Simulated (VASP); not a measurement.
Enthalpies of SnC, a hypothetical bulk compound, started in several structure types, each of which keeps its space group, in meV/atom over the wurtzite form. Decomposition into tin and carbon is not considered. Level of theory: PBEsol GGA, VASP's PBE PAW potentials (set 64) (plane waves; VASP).

| P (GPa) | wurtzite | CsCl type | zinc blende | NiAs type | rock salt |
|---|---|---|---|---|---|
| 0 | 0 | 1258 | 2 | 631 | 438 |
| 5 | 0 | 1206 | 4 | 568 | 360 |
| 10 | 0 | 1153 | 5 | 507 | 286 |
| 20 | 0 | 1046 | 8 | 392 | 147 |
| 30 | 0 | 937 | 9 | 282 | 15 |
| 45 | 0 | 781 | 12 | 128 | -168 |

Task: Which of these forms has the lowest enthalpy at each pressure, and where does the order change?

Result: The wurtzite form is lowest at zero pressure; rock salt takes over from wurtzite near 31 GPa (by linear interpolation, static lattice, among these forms alone).

Structures that changed their space group on the way, and pressures that one of them lacks, are left out.
